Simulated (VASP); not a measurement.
A convergence study with VASP on Cr (bcc, AFM order): a few settings are varied, all else stays as given below, so the limit is that of these other settings.

```
Cr
1.0
    2.88000     0.00000     0.00000
    0.00000     2.88000     0.00000
    0.00000     0.00000     2.88000
Cr
2
Direct
  0.00000   0.00000   0.00000
  0.50000   0.50000   0.50000
```
Starting moments (μB, in the order of the record's atoms Cr Cr): 1.5 -1.5.

Method: PBE GGA, VASP's PBE PAW potentials (set 64) (plane waves; VASP). The last row used: 550 eV cut-off, 20×20×20 Γ-centred mesh, second-order Methfessel-Paxton smearing of 0.40 eV, potentials Cr_pv.

```tsv
setting	E (eV/atom)	pressure (GPa)	irreducible k-points
ISMEAR = -1, SIGMA = 0.01, 7×7×7 mesh	-9.5225	-2.27	20
ISMEAR = -1, SIGMA = 0.1, 7×7×7 mesh	-9.5230	-2.48	20
ISMEAR = 0, SIGMA = 0.01, 7×7×7 mesh	-9.5224	-2.27	20
ISMEAR = 0, SIGMA = 0.1, 7×7×7 mesh	-9.5232	-2.14	20
ISMEAR = 1, SIGMA = 0.01, 7×7×7 mesh	-9.5224	-2.27	20
ISMEAR = 1, SIGMA = 0.2, 7×7×7 mesh	-9.5238	-2.01	20
ISMEAR = 2, SIGMA = 0.05, 7×7×7 mesh	-9.5226	-2.31	20
ISMEAR = 2, SIGMA = 0.2, 7×7×7 mesh	-9.5233	-2.08	20
ISMEAR = -1, SIGMA = 0.01, 14×14×14 mesh	-9.5296	-2.60	120
ISMEAR = -1, SIGMA = 0.2, 14×14×14 mesh	-9.5157	-4.20	120
ISMEAR = 0, SIGMA = 0.01, 14×14×14 mesh	-9.5296	-2.62	120
ISMEAR = 0, SIGMA = 0.2, 14×14×14 mesh	-9.5292	-2.65	120
ISMEAR = 1, SIGMA = 0.01, 14×14×14 mesh	-9.5296	-2.63	120
ISMEAR = 1, SIGMA = 0.4, 14×14×14 mesh	-9.5299	-2.38	120
ISMEAR = 2, SIGMA = 0.05, 14×14×14 mesh	-9.5296	-2.60	120
ISMEAR = 2, SIGMA = 0.4, 14×14×14 mesh	-9.5290	-2.37	120
ISMEAR = -1, SIGMA = 0.05, 20×20×20 mesh	-9.5296	-2.48	286
ISMEAR = -1, SIGMA = 0.2, 20×20×20 mesh	-9.5157	-4.18	286
ISMEAR = 0, SIGMA = 0.05, 20×20×20 mesh	-9.5298	-2.40	286
ISMEAR = 0, SIGMA = 0.2, 20×20×20 mesh	-9.5293	-2.59	286
ISMEAR = 1, SIGMA = 0.05, 20×20×20 mesh	-9.5298	-2.37	286
ISMEAR = 1, SIGMA = 0.4, 20×20×20 mesh	-9.5300	-2.35	286
ISMEAR = 2, SIGMA = 0.1, 20×20×20 mesh	-9.5298	-2.39	286
ISMEAR = 2, SIGMA = 0.4, 20×20×20 mesh	-9.5291	-2.32	286
```

Left out are rungs that failed or repeat a setting and relaxations that didn't move; long series are thinned to 24 rows.

The compound is Cr in the bcc, AFM order structure. The cell was not relaxed at this level. The AFM order was set at the start; other orders were not tried. The final moments are not listed. Fermi-Dirac smearing (ISMEAR = -1) of 0.2 eV means very hot electrons, which can weaken or quench the moments of Cr, so the jump in energy and pressure in those two rows may reflect a change of magnetic state and not only a smearing error.
